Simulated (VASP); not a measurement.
# Hf2CO2 in VASP: single point with revPBE+D3(BJ)

Aim: the single point of Hf2CO2 with revPBE+D3(BJ).

Everything below comes from runs of VASP 6.6.1. Logs are shortened: lines on timing, memory, paths and dates and some standing lists are left out, and cuts for length are marked.

**1. The cell of the first run**

The cell holds a sheet with vacuum, 5 atoms: a = 3.261 Å, b = 3.261 Å, c = 32.960 Å, α = 90.00°, β = 90.00°, γ = 120.00°.

**2. Single point, revPBE+D3(BJ)**

Contents of INCAR:

```
PREC = Accurate
ENCUT = 520
EDIFF = 1E-6
ISMEAR = 0
SIGMA = 0.03
LREAL = False
LASPH = True
NELM = 120
ALGO = Normal
ISIF = 2
LWAVE = False
LCHARG = False
LDIPOL = True
IDIPOL = 3
DIPOL = 0.5 0.5 0.282
GGA = RE
IVDW = 12
NBANDS = 26
GGA_COMPAT = False
NELMDL = -8
```

Contents of KPOINTS:

```
regular mesh
0
Gamma
  12 12 1
```

Contents of POSCAR:

```
Hf2CO2
1.0
    3.2614479869      0.0000000000      0.0000000000
   -1.6307239935      2.8244968098      0.0000000000
    0.0000000000      0.0000000000     32.9599999985
O Hf C
2 2 1
Direct
    0.6666666667      0.3333333333      0.2112689359
    0.3333333333      0.6666666667      0.3524446563
    0.3333333333      0.6666666667      0.2400460535
    0.6666666667      0.3333333333      0.3236675387
    0.0000000000      0.0000000000      0.2818567961
```

Potentials or basis: VASP PAW PBE potentials, release 64 (O, Hf_pv, C).

Command:

```bash
> cat potpaw_PBE.64/O/POTCAR potpaw_PBE.64/Hf_pv/POTCAR potpaw_PBE.64/C/POTCAR > POTCAR
> mpirun -np 1 vasp_std > vasp.out
```

OUTCAR:

```text
PREC = Accurate
   ENCUT = 520
   EDIFF = 1E-6
   ISMEAR = 0
   LREAL = False
   LASPH = True
   NELM = 120
   ISIF = 2
   GGA = RE
   IVDW = 12
   NELMDL = -8
 IVDW          = 12

 ion  position               nearest neighbor table
   1  0.667  0.333  0.211-   3 2.11   3 2.11   3 2.11
   2  0.333  0.667  0.352-   4 2.11   4 2.11   4 2.11
   3  0.333  0.667  0.240-   1 2.11   1 2.11   1 2.11   5 2.33   5 2.33   5 2.33   4 3.34   4 3.34
                             4 3.34
   4  0.667  0.333  0.324-   2 2.11   2 2.11   2 2.11   5 2.33   5 2.33   5 2.33   3 3.34   3 3.34
                             3 3.34
   5  0.000  0.000  0.282-   3 2.33   4 2.33   4 2.33   3 2.33   4 2.33   3 2.33

  LATTYP: Found a hexagonal cell.
 ALAT       =     3.2614479869
 C/A-ratio  =    10.1059407143

  Lattice vectors:

 A1 = (   3.2614479869,   0.0000000000,   0.0000000000)
 A2 = (  -1.6307239935,   2.8244968098,   0.0000000000)
 A3 = (   0.0000000000,   0.0000000000,  32.9599999985)

Analysis of symmetry for initial positions (statically):
=====================================================================
 Subroutine PRICEL returns:
 Original cell was already a primitive cell.

 Routine SETGRP: Setting up the symmetry group for a
 hexagonal supercell.

 Subroutine GETGRP returns: Found 12 space group operations
 (whereof  6 operations were pure point group operations)
 out of a pool of 24 trial point group operations.

The static configuration has the point symmetry C_3v.
 The point group associated with its full space group is D_3d.

Analysis of symmetry for dynamics (positions and initial velocities):
=====================================================================
 Subroutine PRICEL returns:
 Original cell was already a primitive cell.

 Routine SETGRP: Setting up the symmetry group for a
 hexagonal supercell.

 Subroutine GETGRP returns: Found 12 space group operations
 (whereof  6 operations were pure point group operations)
 out of a pool of 24 trial point group operations.

The dynamic configuration has the point symmetry C_3v.
 The point group associated with its full space group is D_3d.

 Subroutine INISYM returns: Found 12 space group operations
 (whereof  6 operations are pure point group operations),
 and found     1 'primitive' translations

----------------------------------------------------------------------------------------

                                     Primitive cell

  volume of cell :     303.6259

  direct lattice vectors                    reciprocal lattice vectors
     3.261447987  0.000000000  0.000000000     0.306612279  0.177022682  0.000000000
    -1.630723993  2.824496810  0.000000000     0.000000000  0.354045364  0.000000000
     0.000000000  0.000000000 32.959999999     0.000000000  0.000000000  0.030339806

  length of vectors
     3.261447987  3.261447987 32.959999999     0.354045364  0.354045364  0.030339806

  position of ions in fractional coordinates (direct lattice)
     0.666666667  0.333333333  0.211268936
     0.333333333  0.666666667  0.352444656
     0.333333333  0.666666667  0.240046054
     0.666666667  0.333333333  0.323667539
     0.000000000  0.000000000  0.281856796

  ion indices of the primitive-cell ions
   primitive index   ion index
                 1           1
                 2           2
                 3           3
                 4           4
                 5           5

----------------------------------------------------------------------------------------

 KPOINTS: regular mesh

Automatic generation of k-mesh.
 Grid dimensions read from file:
 generate k-points for:   12   12    1

 Generating k-lattice:

  Cartesian coordinates                     Fractional coordinates (reciprocal lattice)
     0.025551023  0.014751890  0.000000000     0.083333333 -0.000000000  0.000000000
     0.000000000  0.029503780  0.000000000     0.000000000  0.083333333  0.000000000
     0.000000000  0.000000000  0.030339806     0.000000000  0.000000000  1.000000000

  Length of vectors
     0.029503780  0.029503780  0.030339806

  Shift w.r.t. Gamma in fractional coordinates (k-lattice)
     0.000000000  0.000000000  0.000000000

 Subroutine IBZKPT returns following result:
 ===========================================

 Found     19 irreducible k-points:

 Following reciprocal coordinates:
            Coordinates               Weight
  0.000000  0.000000  0.000000      1.000000
  0.083333  0.000000  0.000000      6.000000
  0.166667  0.000000  0.000000      6.000000
  0.250000  0.000000  0.000000      6.000000
  0.333333  0.000000  0.000000      6.000000
  0.416667  0.000000  0.000000      6.000000
[... 11 lines left out ...]
  0.333333  0.250000  0.000000     12.000000
  0.333333  0.333333  0.000000      2.000000
   k-points           NKPTS =     19   k-points in BZ     NKDIM =     19   number of bands    NBANDS=     26
   number of dos      NEDOS =    301   number of ions     NIONS =      5
   total plane-waves  NPLWV = 144000
   dimension x,y,z NGX =    24 NGY =   24 NGZ =  250
   dimension x,y,z NGXF=    48 NGYF=   48 NGZF=  500
   ions per type =               2   2   1
   NGX,Y,Z   is equivalent  to a cutoff of  12.23, 12.23, 12.61 a.u.
   NGXF,Y,Z  is equivalent  to a cutoff of  24.47, 24.47, 25.22 a.u.
 SYSTEM =  unknown system
   PREC   = accura    normal or accurate (medium, high low for compatibility)
   ISTART =      0    job   : 0-new  1-cont  2-samecut
   ICHARG =      2    charge: 1-file 2-atom 10-const
   ISPIN  =      1    spin polarized calculation?
   LNONCOLLINEAR =      F non collinear calculations
   LSORBIT =      F    spin-orbit coupling
   LASPH  =      T    aspherical Exc in radial PAW
   ENCUT  =  520.0 eV  38.22 Ry    6.18 a.u.   6.06  6.06 61.28*2*pi/ulx,y,z
   NELM   =    120;   NELMIN=  2; NELMDL= -8     # of ELM steps
   EDIFF  = 0.1E-05   stopping-criterion for ELM
   LREAL  =      F    real-space projection
   EDIFFG = 0.1E-04   stopping-criterion for IOM
   NSW    =      0    number of steps for IOM
   IBRION =     -1    ionic relax: 0-MD 1-quasi-New 2-CG
   NFREE  =      0    steps in history (QN), initial steepest desc. (CG)
   ISIF   =      2    stress and relaxation
   ISYM   =      2    0-nonsym 1-usesym 2-fastsym
   POTIM  = 0.5000    time-step for ionic-motion
   TEBEG  =    0.0;   TEEND  =   0.0 temperature during run
   PSTRESS=    0.0 pullay stress
   NELECT =      36.0000    total number of electrons
   NUPDOWN=      -1.0000    fix difference up-down
   EMIN   =  10.00;   EMAX   =-10.00  energy-range for DOS
   EFERMI =   0.00;   METHOD = LEGACY
   ISMEAR =     0;   SIGMA  =   0.03  broadening in eV -4-tet -1-fermi 0-gaus
   EFERMI_NEDOS =   21; number of points for ismear=-14 and -15
   IALGO  =     38    algorithm
   IMIX   =      4    mixing-type and parameters
     AMIX     =   0.40;   BMIX     =  1.00
     AMIX_MAG =   1.60;   BMIX_MAG =  1.00
  volume/ion in A,a.u.               =      60.73       409.79
  Fermi-wavevector in a.u.,A,eV,Ry     =   0.804259  1.519830  8.800697  0.646833
  Thomas-Fermi vector in A             =   1.912282
   LORBIT       =      0    0 simple, 1 ext, 2 COOP (PROOUT), +10 PAW based schemes
   GGA     = RE    functional components
   LHFCALC =     F    Hartree Fock is set to
   AEXX    =    0.0000 exact exchange contribution
   IVDW    =    12    specifies the selected vdW correction
   LEPSILON=     F    determine dielectric tensor
   LRPA    =     F    only Hartree local field effects (RPA)
 non-spin polarized calculation
 Gauss-broadening in eV      SIGMA  =   0.03
  energy-cutoff  :      520.00
  volume of cell :      303.63
 maximum number of plane-waves:      8280
   NGX = 13   NGY = 13   NGZ =123

 dipolmoment           0.000000      0.000000      0.000000 electrons x Angstroem

 number of electron      36.0000005 magnetization

 dipolmoment           0.000000      0.000000     -0.000000 electrons x Angstroem

 Free energy of the ion-electron system (eV)
  ---------------------------------------------------
  ext. energy  EPLUGINS =         0.00000000
  ---------------------------------------------------
  free energy    TOTEN  =       -48.96188880 eV

  energy without entropy =      -48.96188880  energy(sigma->0) =      -48.96188880

 E-fermi :  -3.1203     XC(G=0):  -2.7136

 val. band max:       -3.2463462365   @ k =   0.0000   0.0000   0.0000
 cond. band min:      -2.2355186142   @ k =   0.5000   0.0000   0.0000
 fundamental gap:      1.0108276223
 Fermi energy:        -3.1202891798

 k-point     1 :       0.0000    0.0000    0.0000
  band No.  band energies     occupation
      1     -34.0181      2.00000
      2     -33.7399      2.00000
      3     -33.5240      2.00000
      4     -33.5240      2.00000
      5     -33.4979      2.00000
      6     -33.4979      2.00000
[... 18 lines left out ...]
     25       1.1785      0.00000
     26       1.9291      0.00000

 k-point     2 :       0.0833    0.0000    0.0000
  band No.  band energies     occupation
      1     -34.0049      2.00000
      2     -33.7454      2.00000
      3     -33.5615      2.00000
      4     -33.5444      2.00000
      5     -33.5350      2.00000
      6     -33.5049      2.00000
[... 18 lines left out ...]
     25       1.2550      0.00000
     26       1.9999      0.00000

 k-point     3 :       0.1667    0.0000    0.0000
  band No.  band energies     occupation
      1     -33.9681      2.00000
      2     -33.7880      2.00000
      3     -33.6748      2.00000
      4     -33.6285      2.00000
      5     -33.5639      2.00000
      6     -33.5249      2.00000
[... 18 lines left out ...]
     25       1.7881      0.00000
     26       2.1506      0.00000

 k-point     4 :       0.2500    0.0000    0.0000
  band No.  band energies     occupation
      1     -33.9208      2.00000
      2     -33.9089      2.00000
      3     -33.8379      2.00000
      4     -33.6572      2.00000
      5     -33.6018      2.00000
      6     -33.5533      2.00000
[... 18 lines left out ...]
     25       2.3382      0.00000
     26       2.4669      0.00000

 k-point     5 :       0.3333    0.0000    0.0000
  band No.  band energies     occupation
      1     -34.0633      2.00000
      2     -33.9985      2.00000
      3     -33.8531      2.00000
      4     -33.6628      2.00000
      5     -33.6386      2.00000
      6     -33.5823      2.00000
[... 18 lines left out ...]
     25       2.8970      0.00000
     26       3.3399      0.00000

 k-point     6 :       0.4167    0.0000    0.0000
  band No.  band energies     occupation
      1     -34.1743      2.00000
      2     -34.1086      2.00000
      3     -33.8033      2.00000
      4     -33.6693      2.00000
      5     -33.6651      2.00000
      6     -33.6038      2.00000
[... 282 lines left out ...]
 k-point    16 :       0.4167    0.1667    0.0000
  band No.  band energies     occupation
      1     -34.1577      2.00000
      2     -34.1041      2.00000
      3     -33.7870      2.00000
      4     -33.7629      2.00000
      5     -33.7094      2.00000
      6     -33.6727      2.00000
[... 18 lines left out ...]
     25       3.5184      0.00000
     26       4.9347      0.00000

 k-point    17 :       0.2500    0.2500    0.0000
  band No.  band energies     occupation
      1     -34.0756      2.00000
      2     -34.0663      2.00000
      3     -33.8043      2.00000
      4     -33.7734      2.00000
      5     -33.7470      2.00000
      6     -33.6608      2.00000
[... 18 lines left out ...]
     25       3.3889      0.00000
     26       4.4184      0.00000

 k-point    18 :       0.3333    0.2500    0.0000
  band No.  band energies     occupation
      1     -34.0938      2.00000
      2     -34.0663      2.00000
      3     -33.8692      2.00000
      4     -33.7972      2.00000
      5     -33.7385      2.00000
      6     -33.6801      2.00000
[... 18 lines left out ...]
     25       3.6827      0.00000
     26       4.6120      0.00000

 k-point    19 :       0.3333    0.3333    0.0000
  band No.  band energies     occupation
      1     -34.0483      2.00000
      2     -34.0483      2.00000
      3     -33.9368      2.00000
      4     -33.8451      2.00000
      5     -33.7061      2.00000
      6     -33.7061      2.00000
[... 18 lines left out ...]
     25       4.1402      0.00000
     26       4.1402      0.00000

------------------------ aborting loop because EDIFF is reached ----------------------------------------

 vacuum level on the upper side and lower side of the slab       (xc-potential included)        -0.007        -0.007

 Edisp (eV)   -1.75522

 E8    (eV) :    -1.2641

  FORCE on cell =-STRESS in cart. coord.  units (eV):
  Direction    XX          YY          ZZ          XY          YZ          ZX
  --------------------------------------------------------------------------------------
  -------------------------------------------------------------------------------------
  Total      -0.91936    -0.91936    -0.67312     0.00000    -0.00000     0.00000
  in kB      -4.85130    -4.85130    -3.55192     0.00000    -0.00000     0.00000
  external pressure =       -4.42 kB  Pullay stress =        0.00 kB

 VOLUME and BASIS-vectors are now :
 -----------------------------------------------------------------------------
  energy-cutoff  :      520.00
  volume of cell :      303.63
      direct lattice vectors                 reciprocal lattice vectors
     3.261447987  0.000000000  0.000000000     0.306612279  0.177022682  0.000000000
    -1.630723993  2.824496810  0.000000000     0.000000000  0.354045364  0.000000000
     0.000000000  0.000000000 32.959999999     0.000000000  0.000000000  0.030339806

 POSITION                                       TOTAL-FORCE (eV/Angst)
 -----------------------------------------------------------------------------------
      1.63072      0.94150      6.96342         0.000000     -0.000000      0.185094
     -0.00000      1.88300     11.61658        -0.000000      0.000000     -0.185094
     -0.00000      1.88300      7.91192         0.000000      0.000000     -0.089691
      1.63072      0.94150     10.66808         0.000000      0.000000      0.089691
      0.00000      0.00000      9.29000        -0.000000     -0.000000     -0.000000
 -----------------------------------------------------------------------------------
    total drift:                               -0.000000     -0.000000      0.000026

  FREE ENERGIE OF THE ION-ELECTRON SYSTEM (eV)
  ---------------------------------------------------
  free  energy   TOTEN  =       -50.7171093840 eV

  energy  without entropy=      -50.7171093840  energy(sigma->0) =      -50.71710938

 vacuum level on the upper side and lower side of the slab         2.120         2.120
```

It took 4.5 min on 1 thread of Intel Xeon (Emerald Rapids), shared host; peak memory 0.47 GiB.

Results:

| Item | Value |
| --- | --- |
| Free energy | -50.7171 eV |
| Largest force | 0.185 eV/Å |
| Band gap on the k mesh | 1.01 eV (least direct gap 2.12 eV) |
| Dispersion energy per atom | -0.351 eV |

Forces in eV/Å, atoms in the order of the input:
```
O    0.000  0.000  0.185
O    0.000  0.000 -0.185
Hf   0.000  0.000 -0.090
Hf   0.000  0.000  0.090
C    0.000  0.000  0.000
```

Levels at points of the mesh, in eV from the valence-band top:
| k point | band 16 | band 17 | band 18 | band 19 | band 20 | band 21 |
| --- | --- | --- | --- | --- | --- | --- |
| (0.00, 0.00, 0.00) | -1.39 | 0.00 | 0.00 | 2.34 | 2.34 | 2.63 |
| (0.50, 0.00, 0.00) | -3.04 | -1.48 | -1.11 | 1.01 | 3.61 | 4.89 |

Caveat: the PAW data sets were made with another functional, which shifts forces and pressure a little; spin-orbit coupling is left out, which moves the levels of the heavy elements.
